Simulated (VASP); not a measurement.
VASP runs on Se (space group P3_121) share one base input (PBE GGA, plane waves, VASP's PBE PAW potentials (set 64)) and change the settings named in each case.

INCAR:
```
! general
SYSTEM  = Se
PREC    = Accurate
ENCUT   = 300
LREAL   = F
LASPH   = T

! electronic loop
EDIFF   = 1E-6
NELM    = 100
ALGO    = Normal
LMAXMIX = 4

! smearing
ISMEAR  = -1
SIGMA   = 0.02

! functional
GGA     = PE

! ions
ISIF    = 2

! output
LWAVE   = F
LCHARG  = F
```

**POSCAR**
```
Se
1
    4.4881520000     0.0000000000     0.0000000000
   -2.2440760000     3.8868540000     0.0000000000
    0.0000000000     0.0000000000     4.9603780000
Se
3
Direct
  0.2178900000   0.0000000000   0.3333330000
  0.0000000000   0.2178900000   0.6666670000
  0.7821100000   0.7821100000   0.0000000000
```

### KPOINTS
```
Automatic mesh
0
Gamma
5 5 4
0 0 0
```

POTCAR, in this order: Se (PBE.64 set). Program: vasp_std.

```
change                                                                                                                          E(σ→0) (eV/atom)  pressure (GPa)  largest force (eV/Å)
------------------------------------------------------------------------------------------------------------------------------  ----------------  --------------  --------------------
base run                                                                                                                                 -3.4942            2.18                 0.451
GGA = PS                                                                                                                                 -3.8127           -0.12                 0.326
GGA_COMPAT = .FALSE., LNONCOLLINEAR = .TRUE., LSORBIT = .TRUE., MAGMOM = 0.0 0.0 0.0 0.0 0.0 0.0 0.0 0.0 0.0, program vasp_ncl           -3.5165            2.25                 0.466
KPOINTS 2×2×2 Γ-centred mesh                                                                                                                   …               …                     …
```

Q: Some entries are withheld; supply them.

A: 
- KPOINTS 2×2×2 Γ-centred mesh, E(σ→0) (eV/atom): -3.4542
- KPOINTS 2×2×2 Γ-centred mesh, pressure (GPa): 2.26
- KPOINTS 2×2×2 Γ-centred mesh, largest force (eV/Å): 0.536

Energies of different potentials or functionals have different zeros.

The structure comes from a computed database's Se entry; how it stands against other phases isn't given here. The cell was not relaxed at this level, forces remain on its atoms, its lattice was scaled by up to 2.5 %.
